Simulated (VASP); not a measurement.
Calculation: PBE GGA with D3 dispersion (Becke-Johnson damping), VASP's PBE PAW potentials (set 64) (plane waves; VASP 6.6.1).

A VASP calculation is set up with these files.

**INCAR**
```
ALGO=Normal
DIPOL=0.5 0.5 0.5
EDIFF=1E-5
EDIFFG=-0.03
ENCUT=450
GGA=PE
IBRION=2
IDIPOL=3
ISIF=2
ISMEAR=1
IVDW=12
LASPH=T
LCHARG=F
LDIPOL=T
LMAXMIX=6
LREAL=Auto
LWAVE=T
NELM=100
NELMIN=4
NSW=120
PREC=Normal
SIGMA=0.1
SYMPREC=1E-4
SYSTEM=C on Ir
```

File KPOINTS:
```
kpoints
0
G
4 4 1
0 0 0
```

### POSCAR
```
C on Ir
1
    7.3799990000     0.0000000000     0.0000000000
   -3.6900000000     6.3912670000     0.0000000000
    0.0000000000     0.0000000000    24.5510750000
Ir C
28 18
Direct
  0.0000000000   0.0000000000   0.3087605897
  0.2380487621   0.0474984947   0.3966635158
  0.1898874287   0.2376879547   0.4841546912
  0.0000000000   0.0000000000   0.5722687201
  0.1430605827   0.4286796199   0.3088856784
  0.3808068819   0.4761388344   0.3967150626
  0.3333330000   0.6666670000   0.4845366972
  0.1427597734   0.4272597959   0.5720378764
  0.2856190372   0.8569394173   0.3088856784
  0.5238611656   0.9046680474   0.3967150626
  0.4755491190   0.0949854519   0.4842822157
  0.2845000225   0.8572402266   0.5720378764
  0.4283950311   0.2856011203   0.3088702420
  0.6666670000   0.3333330000   0.3966916828
  0.6194363328   0.5244508810   0.4842822157
  0.4289025335   0.2881435197   0.5713879383
  0.5713203801   0.7143809628   0.3088856784
  0.8094497325   0.7619512379   0.3966635158
  0.7623120453   0.9521994739   0.4841546912
  0.5727402041   0.7154999775   0.5720378764
  0.7143988797   0.1427939108   0.3088702420
  0.9525015053   0.1905502675   0.3966635158
  0.9050145481   0.3805636672   0.4842822157
  0.7118564803   0.1407590139   0.5713879383
  0.8572060892   0.5716049689   0.3088702420
  0.0953319526   0.6191931181   0.3967150626
  0.0478005261   0.8101125713   0.4841546912
  0.8592409861   0.5710974665   0.5713879383
  0.3334205884   0.3327757170   0.6953298987
  0.2221412171   0.4446806633   0.6945694014
  0.3333330000   0.6666670000   0.6952557531
  0.2225394462   0.7778587829   0.6945694014
  0.3336896665   0.0002000485   0.6953962427
  0.2225630963   0.1111986838   0.6953217073
  0.6666670000   0.3333330000   0.6968141603
  0.5554024817   0.4441663998   0.6961580335
  0.6665103820   0.6663103335   0.6953962427
  0.5553193367   0.7774605538   0.6945694014
  0.6672242830   0.0006448715   0.6953298987
  0.5558336002   0.1112350819   0.6961580335
  0.9997999515   0.3334896180   0.6953962427
  0.8887649181   0.4445975183   0.6961580335
  0.9993551285   0.6665794116   0.6953298987
  0.8886355875   0.7774369037   0.6953217073
  0.0000000000   0.0000000000   0.6939128848
  0.8888013162   0.1113644125   0.6953217073
```

POTCAR, in this order: Ir C (PBE.64 set). Program: vasp_std.

Output

### OSZICAR
```
...
DAV:   4    -0.399300161481E+03    0.15455E-02   -0.10283E-02  2200   0.405E-01    0.344E-01
DAV:   5    -0.399299899258E+03    0.26222E-03   -0.71606E-03  2360   0.424E-01    0.307E-01
DAV:   6    -0.399300070502E+03   -0.17124E-03   -0.44957E-03  2550   0.354E-01    0.217E-01
DAV:   7    -0.399299857816E+03    0.21269E-03   -0.35023E-03  2464   0.242E-01    0.261E-01
DAV:   8    -0.399299012988E+03    0.84483E-03   -0.12707E-03  2494   0.163E-01    0.735E-02
DAV:   9    -0.399298992414E+03    0.20573E-04   -0.32557E-04  2304   0.700E-02    0.467E-02
DAV:  10    -0.399298985661E+03    0.67530E-05   -0.59380E-05  1584   0.343E-02
  28 F= -.41728544E+03 E0= -.41727303E+03  d E =-.108850E-01
       N       E                     dE             d eps       ncg     rms          rms(c)
DAV:   1    -0.399305581054E+03   -0.65886E-02   -0.76242E-01  1552   0.180E+00    0.143E-01
DAV:   2    -0.399306808825E+03   -0.12278E-02   -0.13518E-02  2008   0.302E-01    0.221E-01
DAV:   3    -0.399307807655E+03   -0.99883E-03   -0.60820E-03  2608   0.331E-01    0.349E-01
DAV:   4    -0.399306477479E+03    0.13302E-02   -0.36270E-03  2712   0.247E-01    0.113E-01
DAV:   5    -0.399306495065E+03   -0.17585E-04   -0.55686E-04  2438   0.113E-01    0.133E-01
DAV:   6    -0.399306551050E+03   -0.55985E-04   -0.46085E-04  2472   0.108E-01    0.996E-02
DAV:   7    -0.399306354618E+03    0.19643E-03   -0.46002E-04  2286   0.920E-02    0.456E-02
DAV:   8    -0.399306342671E+03    0.11947E-04   -0.70585E-05  1798   0.425E-02    0.282E-02
DAV:   9    -0.399306333391E+03    0.92803E-05   -0.23414E-05   960   0.269E-02
  29 F= -.41728831E+03 E0= -.41727584E+03  d E =-.286577E-02
       N       E                     dE             d eps       ncg     rms          rms(c)
DAV:   1    -0.399307592386E+03   -0.12497E-02   -0.52527E-02  1552   0.472E-01    0.387E-02
DAV:   2    -0.399307701301E+03   -0.10891E-03   -0.10396E-03  2128   0.984E-02    0.711E-02
DAV:   3    -0.399307756040E+03   -0.54739E-04   -0.54344E-04  2280   0.959E-02    0.927E-02
DAV:   4    -0.399307661493E+03    0.94547E-04   -0.21920E-04  1200   0.620E-02    0.284E-02
DAV:   5    -0.399307657209E+03    0.42838E-05   -0.41461E-05  1270   0.305E-02
  30 F= -.41728845E+03 E0= -.41727592E+03  d E =-.301065E-02
       N       E                     dE             d eps       ncg     rms          rms(c)
DAV:   1    -0.399313492303E+03   -0.58308E-02   -0.56667E-01  1552   0.157E+00    0.114E-01
DAV:   2    -0.399314533539E+03   -0.10412E-02   -0.10062E-02  2144   0.310E-01    0.184E-01
DAV:   3    -0.399315033205E+03   -0.49967E-03   -0.43059E-03  2704   0.272E-01    0.291E-01
DAV:   4    -0.399314234129E+03    0.79908E-03   -0.16626E-03  2656   0.173E-01    0.114E-01
DAV:   5    -0.399314200961E+03    0.33168E-04   -0.20309E-04  2342   0.695E-02    0.974E-02
DAV:   6    -0.399314223948E+03   -0.22987E-04   -0.41420E-04  2456   0.914E-02    0.970E-02
DAV:   7    -0.399314120755E+03    0.10319E-03   -0.22778E-04  2448   0.771E-02    0.204E-02
DAV:   8    -0.399314120815E+03   -0.60023E-07   -0.24211E-05  1120   0.272E-02
  31 F= -.41729046E+03 E0= -.41727799E+03  d E =-.200961E-02
       N       E                     dE             d eps       ncg     rms          rms(c)
DAV:   1    -0.399315399404E+03   -0.12786E-02   -0.42960E-02  1552   0.433E-01    0.345E-02
DAV:   2    -0.399315656362E+03   -0.25696E-03   -0.11416E-03  2288   0.124E-01    0.134E-01
DAV:   3    -0.399315479058E+03    0.17730E-03   -0.73373E-04  2296   0.115E-01    0.545E-02
DAV:   4    -0.399315456377E+03    0.22681E-04   -0.46080E-05  1214   0.325E-02    0.315E-02
DAV:   5    -0.399315458196E+03   -0.18189E-05   -0.16235E-05   904   0.230E-02
  32 F= -.41729057E+03 E0= -.41727804E+03  d E =-.212007E-02
       N       E                     dE             d eps       ncg     rms          rms(c)
DAV:   1    -0.399320327719E+03   -0.48713E-02   -0.39471E-01  1552   0.131E+00    0.106E-01
DAV:   2    -0.399321162539E+03   -0.83482E-03   -0.72886E-03  2160   0.289E-01    0.195E-01
DAV:   3    -0.399321658316E+03   -0.49578E-03   -0.45247E-03  2656   0.279E-01    0.297E-01
DAV:   4    -0.399320790953E+03    0.86736E-03   -0.20100E-03  2632   0.192E-01    0.102E-01
DAV:   5    -0.399320752162E+03    0.38791E-04   -0.23791E-04  2258   0.636E-02    0.850E-02
DAV:   6    -0.399320794150E+03   -0.41988E-04   -0.36389E-04  2472   0.818E-02    0.813E-02
DAV:   7    -0.399320688819E+03    0.10533E-03   -0.16076E-04  2166   0.631E-02    0.184E-02
DAV:   8    -0.399320693911E+03   -0.50916E-05   -0.26274E-05  1032   0.252E-02
  33 F= -.41729181E+03 E0= -.41727924E+03  d E =-.123430E-02
       N       E                     dE             d eps       ncg     rms          rms(c)
DAV:   1    -0.399321361399E+03   -0.67258E-03   -0.10870E-02  1554   0.219E-01    0.227E-02
DAV:   2    -0.399321402735E+03   -0.41337E-04   -0.26722E-04  2280   0.628E-02    0.503E-02
DAV:   3    -0.399321447212E+03   -0.44476E-04   -0.31507E-04  1464   0.740E-02    0.805E-02
DAV:   4    -0.399321376452E+03    0.70760E-04   -0.13661E-04  1200   0.533E-02    0.190E-02
DAV:   5    -0.399321374631E+03    0.18209E-05   -0.12117E-05   918   0.124E-02
  34 F= -.41729182E+03 E0= -.41727929E+03  d E =-.124881E-02
       N       E                     dE             d eps       ncg     rms          rms(c)
DAV:   1    -0.399324223402E+03   -0.28470E-02   -0.13211E-01  1552   0.735E-01    0.616E-02
DAV:   2    -0.399325434621E+03   -0.12112E-02   -0.41467E-03  2336   0.250E-01    0.308E-01
DAV:   3    -0.399324484645E+03    0.94998E-03   -0.33491E-03  2360   0.241E-01    0.107E-01
DAV:   4    -0.399324376174E+03    0.10847E-03   -0.30599E-04  2374   0.861E-02    0.522E-02
DAV:   5    -0.399324362520E+03    0.13654E-04   -0.60302E-05  1702   0.294E-02    0.375E-02
DAV:   6    -0.399324421603E+03   -0.59083E-04   -0.14864E-04  1560   0.530E-02    0.620E-02
DAV:   7    -0.399324344601E+03    0.77002E-04   -0.70617E-05  1296   0.425E-02    0.163E-02
DAV:   8    -0.399324344450E+03    0.15039E-06   -0.22299E-05  1056   0.197E-02
  35 F= -.41729234E+03 E0= -.41727976E+03  d E =-.519614E-03
       N       E                     dE             d eps       ncg     rms          rms(c)
DAV:   1    -0.399326438349E+03   -0.20937E-02   -0.92878E-02  1552   0.617E-01    0.484E-02
DAV:   2    -0.399326616867E+03   -0.17852E-03   -0.16218E-03  2310   0.133E-01    0.795E-02
DAV:   3    -0.399326620973E+03   -0.41058E-05   -0.36697E-04  2344   0.926E-02    0.881E-02
DAV:   4    -0.399326583380E+03    0.37593E-04   -0.34539E-04  1704   0.781E-02    0.589E-02
DAV:   5    -0.399326547641E+03    0.35738E-04   -0.75753E-05  1112   0.390E-02    0.285E-02
DAV:   6    -0.399326572171E+03   -0.24530E-04   -0.69182E-05  1216   0.397E-02    0.436E-02
DAV:   7    -0.399326538941E+03    0.33230E-04   -0.62095E-05  1536   0.339E-02    0.148E-02
DAV:   8    -0.399326539403E+03   -0.46263E-06   -0.10425E-05   860   0.131E-02
  36 F= -.41729248E+03 E0= -.41727989E+03  d E =-.658523E-03
       N       E                     dE             d eps       ncg     rms          rms(c)
DAV:   1    -0.399328887313E+03   -0.23484E-02   -0.90382E-02  1552   0.615E-01    0.486E-02
DAV:   2    -0.399329141194E+03   -0.25388E-03   -0.16950E-03  2232   0.134E-01    0.116E-01
DAV:   3    -0.399329180402E+03   -0.39209E-04   -0.11573E-03  2400   0.148E-01    0.130E-01
DAV:   4    -0.399329001704E+03    0.17870E-03   -0.35956E-04  2000   0.806E-02    0.413E-02
DAV:   5    -0.399328986200E+03    0.15505E-04   -0.31888E-05  1296   0.232E-02    0.243E-02
DAV:   6    -0.399329007191E+03   -0.20991E-04   -0.66580E-05  1280   0.412E-02    0.421E-02
DAV:   7    -0.399328981367E+03    0.25824E-04   -0.27606E-05   964   0.315E-02    0.189E-02
DAV:   8    -0.399328978522E+03    0.28445E-05   -0.13664E-05   920   0.174E-02
  37 F= -.41729288E+03 E0= -.41728024E+03  d E =-.397528E-03
```

### OUTCAR
```
------------------------ aborting loop because EDIFF is reached ----------------------------------------
 Edisp (eV)  -17.96390
  FORCE on cell =-STRESS in cart. coord.  units (eV):
  Direction    XX          YY          ZZ          XY          YZ          ZX
  --------------------------------------------------------------------------------------
  Total     -65.51862   -65.51863     0.18636     0.00000    -0.00000     0.00000
  in kB     -90.64869   -90.64871     0.25784     0.00001    -0.00000     0.00000
  external pressure =      -60.35 kB  Pullay stress =        0.00 kB
  volume of cell :     1158.01
      direct lattice vectors                 reciprocal lattice vectors
     7.379999000  0.000000000  0.000000000     0.135501373  0.078231760  0.000000000
    -3.690000000  6.391267000  0.000000000     0.000000000  0.156463499  0.000000000
     0.000000000  0.000000000 24.551075000     0.000000000  0.000000000  0.040731414
 POSITION                                       TOTAL-FORCE (eV/Angst)
 -----------------------------------------------------------------------------------
     -0.00000      0.00000      7.45854         0.000000      0.000000     -0.002329
      1.58173      0.30467      9.61503         0.004433      0.005187     -0.017623
      0.52797      1.52063     11.77484        -0.003372      0.001544      0.002035
     -0.00000      0.00000     13.93480         0.000000      0.000000     -0.002822
     -0.52619      2.73893      7.45664        -0.001767     -0.006189     -0.002030
      1.05459      3.04355      9.61387        -0.015237     -0.006961     -0.011869
     -0.00000      4.26085     11.77701         0.000000      0.000000      0.016076
     -0.52633      2.73705     13.93522         0.000218      0.000647     -0.021774
     -1.05492      5.47750      7.45664        -0.004476      0.004625     -0.002030
      0.52691      5.78280      9.61387         0.013647     -0.009715     -0.011869
      3.16181      0.60732     11.77638         0.000387      0.006199      0.000403
     -1.05648      5.47856     13.93522         0.000452     -0.000512     -0.021774
      2.10869      1.82488      7.45662        -0.005199     -0.000443      0.000352
      3.69000      2.13042      9.61608         0.000000      0.000000     -0.017019
      2.63505      3.34939     11.77638         0.005175     -0.003435      0.000403
      2.10805      1.83180     13.93006        -0.005733     -0.003447     -0.010771
      1.58111      4.56610      7.45664         0.006243      0.001564     -0.002030
      3.16299      4.86912      9.61503         0.002275     -0.006433     -0.017623
      2.10911      6.08818     11.77484         0.000349     -0.003692      0.002035
      1.58281      4.56693     13.93522        -0.000669     -0.000135     -0.021774
      4.74526      0.91374      7.45662         0.002984     -0.004281      0.000352
      6.32528      1.21748      9.61503        -0.006709      0.001246     -0.017623
      5.27313      2.43455     11.77638        -0.005562     -0.002764      0.000403
      4.73959      0.90972     13.93006         0.005852     -0.003241     -0.010771
      4.21605      3.65264      7.45662         0.002216      0.004724      0.000352
     -1.58151      3.95619      9.61387         0.001590      0.016676     -0.011869
     -2.63708      5.17372     11.77484         0.003023      0.002148      0.002035
      4.22236      3.64974     13.93006        -0.000119      0.006688     -0.010771
      1.23089      2.12938     17.25376        -0.016128      0.016596      0.011732
     -0.00014      2.84072     17.24583         0.014649      0.005567     -0.004808
     -0.00000      4.26085     17.25013         0.000000     -0.000000      0.015056
     -1.22980      4.97103     17.24583        -0.002503     -0.015470     -0.004808
      2.46083      0.00089     17.25456        -0.005955      0.006585      0.006011
      1.23096      0.71033     17.25002         0.013432     -0.004589      0.022062
      3.69000      2.13042     17.27483         0.000000      0.000000      0.027684
      2.46057      2.83972     17.26593         0.002072      0.003548      0.020348
      2.46035      4.25968     17.25456         0.008681      0.001865      0.006011
      1.22993      4.97079     17.24583        -0.012145      0.009903     -0.004808
      4.92046      0.00130     17.25376        -0.006309     -0.022266      0.011732
      3.69045      0.71105     17.26593        -0.004108      0.000021      0.020348
      6.14881      2.13070     17.25456        -0.002725     -0.008450      0.006011
      4.91899      2.84049     17.26593         0.002036     -0.003568      0.020348
      4.91865      4.26059     17.25376         0.022437      0.005669      0.011732
      3.68968      4.97006     17.25002        -0.010690     -0.009338      0.022062
     -0.00000      0.00000     17.23659         0.000000      0.000000     -0.018847
      6.14935      0.71088     17.25002        -0.002742      0.013927      0.022062
 -----------------------------------------------------------------------------------
    total drift:                               -0.002092      0.001208     -0.034571
  FREE ENERGIE OF THE ION-ELECTRON SYSTEM (eV)
  ---------------------------------------------------
  free  energy   TOTEN  =      -417.2928795879 eV

  energy  without entropy=     -417.2549739435  energy(sigma->0) =     -417.28024437

 reached required accuracy - stopping structural energy minimisation
```
(Selected blocks of OUTCAR.)

### CONTCAR
```
C on Ir
   1.00000000000000
     7.3799989999999998    0.0000000000000000    0.0000000000000000
    -3.6899999999999999    6.3912670000000000    0.0000000000000000
     0.0000000000000000    0.0000000000000000   24.5510750000000009
  Ir              C
    28    18
Direct
     0.0000000000000000    0.0000000000000000    0.3037967474807697
     0.2381609657642354    0.0476697588176339    0.3916336899974922
     0.1905018739531402    0.2379233608247930    0.4796057919514725
     0.0000000000000000    0.0000000000000000    0.5675842954413198
     0.1429714587653849    0.4285429769410554    0.3037194124152662
     0.3810007606784270    0.4762042809009972    0.3915866754720168
     0.3333330000000032    0.6666669999999968    0.4796942381233489
     0.1428061052259227    0.4282481384147570    0.5676012058025642
     0.2855715181756704    0.8570285412346151    0.3037194124152662
     0.5237957190990028    0.9047964796774280    0.3915866754720168
     0.4759419717444703    0.0950240094829835    0.4796684208853103
     0.2854420331888342    0.8571938947740775    0.5676012058025642
     0.4284945876285770    0.2855276291446613    0.3037187519999969
     0.6666669999999968    0.3333330000000032    0.3916765098010533
     0.6190820376385114    0.5240580282555296    0.4796684208853103
     0.4289483292590664    0.2866102874615740    0.5673909156785413
     0.5714570230589447    0.7144284818243295    0.3037194124152662
     0.8095087929533965    0.7618390342357648    0.3916336899974922
     0.7620766391752068    0.9525785130283531    0.4796057919514725
     0.5717518615852430    0.7145579668111658    0.5676012058025642
     0.7144723708553389    0.1429669584839155    0.3037187519999969
     0.9523302411823660    0.1904912070466033    0.3916336899974922
     0.9049759905170162    0.3809179623614886    0.4796684208853103
     0.7133897125384258    0.1423380418974940    0.5673909156785413
     0.8570330415160844    0.5715054123714234    0.3037187519999969
     0.0952035203225719    0.6189992393215730    0.3915866754720168
     0.0474214869716473    0.8094981260468599    0.4796057919514725
     0.8576619581025060    0.5710516707409337    0.5673909156785413
     0.3333728030293805    0.3331700372803300    0.7027702114816371
     0.2222154658477160    0.4444687574747975    0.7024470728691953
     0.3333330000000032    0.6666669999999968    0.7026222248199816
     0.2222532916270886    0.7777845341522841    0.7024470728691953
     0.3335153072964416    0.0001389494824956    0.7028027374905890
     0.2223677820896902    0.1111406992111667    0.7026176182777428
     0.6666669999999968    0.3333330000000032    0.7036280610061145
     0.5555666566100806    0.4443124608581071    0.7032659187439950
     0.6666236421860541    0.6664846927035585    0.7028027374905890
     0.5555312425252024    0.7777467083729117    0.7024470728691953
     0.6668299627196701    0.0002027658490455    0.7027702114816371
     0.5556875391418925    0.1112531957519691    0.7032659187439950
     0.9998610505175044    0.3333763578139459    0.7028027374905890
     0.8887468042480309    0.4444333433899193    0.7032659187439950
     0.9997972341509547    0.6666271969706191    0.7027702114816371
     0.8887729171214765    0.7776322179103100    0.7026176182777428
     0.0000000000000000    0.0000000000000000    0.7020706541299676
     0.8888593007888331    0.1112270828785235    0.7026176182777428
```

Only the atoms were relaxed (ISIF=2). The cell was held fixed, so a large in-plane stress remains.

The cell is a graphene sheet on a four-layer Ir(111) slab, on one in-plane lattice. The iridium is stretched in plane to fit the graphene, so this is a strained slab and not iridium at its own lattice constant.
